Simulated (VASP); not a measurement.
The cell holds one Li (bcc) (111) slab, with vacuum along c, ions free to move until forces fall under 0.03 eV/Å, no reconstruction beyond this cell, dipole correction on.

Here is the system:

```
Li
1.0
    4.84948     0.00000     0.00000
   -2.42474     4.19978     0.00000
    0.00000     0.00000    24.63723
Li
10
Direct
  0.00000   0.00000   0.31482
  0.66667   0.33333   0.36964
  0.33333   0.66667   0.38934
  0.00000   0.00000   0.43561
  0.66667   0.33333   0.48834
  0.33333   0.66667   0.51166
  0.00000   0.00000   0.56439
  0.66667   0.33333   0.61066
  0.33333   0.66667   0.63036
  0.00000   0.00000   0.68518
```

Level of theory: PBE GGA, VASP's PBE PAW potentials (set 64) (plane waves; VASP). Numerical set-up: 450 eV cut-off, 7×7×1 Γ-centred mesh, first-order Methfessel-Paxton smearing of 0.10 eV, potentials Li_sv.

Slab and bulk use different k-meshes, so the surface energy is good to a few per cent at best.

Task: Predict its surface energy, work function, band gap (on the k-mesh).

Result: 
| Quantity | Value |
|---|---|
| surface energy | 0.52 J/m² |
| work function | 2.79 eV |
| band gap (on the k-mesh) | none (metal, semimetal or under 0.01 eV) |

The cell is a thin slab with vacuum, built from Li (bcc): (111) face.
